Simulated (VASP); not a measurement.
Calculation: PBE GGA, VASP's PBE PAW potentials (set 64) (plane waves; VASP 6.6.1).

A VASP calculation is set up with these files.

INCAR:
```
SYSTEM = Zr3N4
PREC = Accurate
ENCUT = 400
EDIFF = 1E-6
NELM = 100
ALGO = Normal
LREAL = Auto
LASPH = .TRUE.
ISMEAR = 0
SIGMA = 0.01
GGA = PE
LMAXMIX = 4
LWAVE = .FALSE.
LCHARG = .FALSE.
ISIF = 2
```

KPOINTS:
```
Automatic mesh
0
Gamma
5 5 5
0 0 0
```

File POSCAR:
```
Zr3N4
1
   -3.3875850000     3.3875850000     3.3875850000
    3.3875850000    -3.3875850000     3.3875850000
    3.3875850000     3.3875850000    -3.3875850000
Zr N
6 8
Direct
  0.8737420000   0.1214530000   0.7499850000
  0.6257050000   0.3793220000   0.2529950000
  0.7474830000   0.8741030000   0.1212070000
  0.2528840000   0.6246130000   0.3813680000
  0.1259850000   0.7494390000   0.8713980000
  0.3780260000   0.2510110000   0.6256100000
  0.6260730000   0.6335860000   0.6305750000
  0.3698600000   0.5038610000  -0.0025770000
  0.5037360000   0.0006420000   0.8679830000
 -0.0019010000   0.3668810000   0.4976670000
  0.8711020000   0.4890050000  -0.0015160000
  0.1296690000   0.1296820000   0.1296330000
 -0.0032610000   0.8705260000   0.5015300000
  0.5008980000   0.0058750000   0.3741400000
```

POTCAR, in this order: Zr_sv N (PBE.64 set). Program: vasp_std.

Output

### OSZICAR
```
       N       E                     dE             d eps       ncg     rms          rms(c)
DAV:   1     0.949577972060E+03    0.94958E+03   -0.52965E+04  8442   0.141E+03
DAV:   2    -0.726169171554E+02   -0.10222E+04   -0.98444E+03 10047   0.441E+02
DAV:   3    -0.162339915775E+03   -0.89723E+02   -0.89071E+02 11977   0.113E+02
DAV:   4    -0.168219195298E+03   -0.58793E+01   -0.58745E+01 13012   0.251E+01
DAV:   5    -0.168457957810E+03   -0.23876E+00   -0.23874E+00 11732   0.452E+00    0.576E+01
DAV:   6    -0.139328279988E+03    0.29130E+02   -0.18854E+02  9268   0.448E+01    0.247E+01
DAV:   7    -0.138932360397E+03    0.39592E+00   -0.16687E+01 11388   0.134E+01    0.153E+01
DAV:   8    -0.138892218761E+03    0.40142E-01   -0.11919E+00 10678   0.419E+00    0.134E+00
DAV:   9    -0.138899253388E+03   -0.70346E-02   -0.12643E-01 11356   0.117E+00    0.925E-01
DAV:  10    -0.138901159746E+03   -0.19064E-02   -0.29844E-02 10377   0.842E-01    0.349E-01
DAV:  11    -0.138900840236E+03    0.31951E-03   -0.34726E-03 10348   0.256E-01    0.891E-02
DAV:  12    -0.138900818465E+03    0.21771E-04   -0.16610E-04 11393   0.574E-02    0.272E-02
DAV:  13    -0.138900806097E+03    0.12368E-04   -0.27502E-05 11132   0.276E-02    0.135E-02
DAV:  14    -0.138900805086E+03    0.10106E-05   -0.37552E-06  7900   0.814E-03    0.598E-03
DAV:  15    -0.138900805328E+03   -0.24212E-06   -0.54172E-07  5988   0.376E-03
   1 F= -.13890081E+03 E0= -.13890081E+03  d E =-.169568E-51
```

### OUTCAR
```
------------------------ aborting loop because EDIFF is reached ----------------------------------------
  FORCE on cell =-STRESS in cart. coord.  units (eV):
  Direction    XX          YY          ZZ          XY          YZ          ZX
  --------------------------------------------------------------------------------------
  Total       -0.1148473     -1.1789224     -1.7984905     -0.8534117      0.4052887     -0.6129885
  in kB       -1.1833165    -12.1468932    -18.5305424     -8.7930302      4.1758459     -6.3158575
  external PRESSURE =     -10.6202507 kB  Pullay stress =       0.0000000 kB
  volume of cell :      155.50
      direct lattice vectors                 reciprocal lattice vectors
    -3.387585000  3.387585000  3.387585000     0.000000000  0.147597772  0.147597772
     3.387585000 -3.387585000  3.387585000     0.147597772  0.000000000  0.147597772
     3.387585000  3.387585000 -3.387585000     0.147597772  0.147597772  0.000000000
  FREE ENERGIE OF THE ION-ELECTRON SYSTEM (eV)
  ---------------------------------------------------
  free  energy   TOTEN  =      -138.9008053282 eV

  energy  without entropy=     -138.9008053282  energy(sigma->0) =     -138.90080533
```
(Selected blocks of OUTCAR.)

At this cut-off the stress carries a Pulay error, which pulls relaxed volumes low.

The structure comes from a computed database's Zr3N4 entry; how it stands against other phases isn't given here. The cell was not relaxed at this level, atoms are displaced from their ideal sites.
